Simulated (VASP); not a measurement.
These are LDA (Ceperley-Alder, Perdew-Zunger), VASP's LDA PAW potentials (set 64) (plane waves; VASP) values and carry that method's errors.

VASP ran on this input.

### KPOINTS
```
K-points
0
Gamma
14 14 14
```

POSCAR:
```
Cs
1.0
 -1.8943068745   1.8943068745   1.8943068745
  1.8943068745  -1.8943068745   1.8943068745
  1.8943068745   1.8943068745  -1.8943068745
Cs
1
Cart
  0.0000000000   0.0000000000   0.0000000000
```

### INCAR
```
! general
SYSTEM   =  Cs
PREC     =  Accurate
ENCUT    =  500
LREAL    =  .FALSE.   ! projection in real space or not
LASPH    =  .TRUE.   ! aspherical one-centre terms

! electronic loop
EDIFF    =  1E-6   ! SCF stop (eV)
NELM     =  100   ! most electronic steps
ALGO     =  Normal
LMAXMIX  =  4   ! l cut-off of mixed one-centre charges

! smearing
ISMEAR   =  1   ! Methfessel-Paxton
SIGMA    =  0.1

! ions
IBRION   =  2
NSW      =  40   ! most ionic steps
ISIF     =  3
EDIFFG   =  -0.02
PSTRESS  =  300

! output
LWAVE    =  .FALSE.
LCHARG   =  .FALSE.
```

POTCAR, in this order: Cs_sv (LDA.64 set). Program: vasp_std.

Energy and stress use the plane-wave basis of the starting cell. Unless said otherwise, spin-orbit coupling is left out, though it shifts the bands of the heavy elements here.

Problem. What does the run give for the energy per atom (σ→0), volume per atom, band gap (on the k-mesh)?

Solution. 
```
Property                                                     Value
------------------------  ----------------------------------------
energy per atom (σ→0)                                0.720 eV/atom
band gap (on the k-mesh)  none (metal, semimetal or under 0.01 eV)
volume per atom                                     24.98 Å^3/atom
```

OSZICAR:
```
...
   3 F= 0.53974272E+01 E0= 0.53974802E+01  d E =-.742484E-01
       N       E                     dE             d eps       ncg     rms          rms(c)
DAV:   1     0.718934915571E+00    0.19410E-01   -0.20934E-02  1672   0.976E-01    0.129E-01
DAV:   2     0.719633719843E+00    0.69880E-03   -0.92436E-04  1768   0.211E-01    0.601E-02
DAV:   3     0.719834196344E+00    0.20048E-03   -0.71120E-04  1840   0.173E-01    0.117E-02
DAV:   4     0.719835852290E+00    0.16559E-05   -0.17378E-06  1872   0.133E-02    0.811E-03
DAV:   5     0.719836744384E+00    0.89209E-06   -0.85484E-07   960   0.824E-03
   4 F= 0.53971446E+01 E0= 0.53972043E+01  d E =-.745309E-01
```

The compound is Cs in the bcc structure. This run relaxes it under an external pressure of 30 GPa, where bcc is hypothetical: real Cs leaves this structure at much lower pressure. The F and E0 on the log's ionic-step lines include the pressure-volume term, which the energy per atom in the table leaves out. Symmetry was kept, so distortions that lower it aren't found.
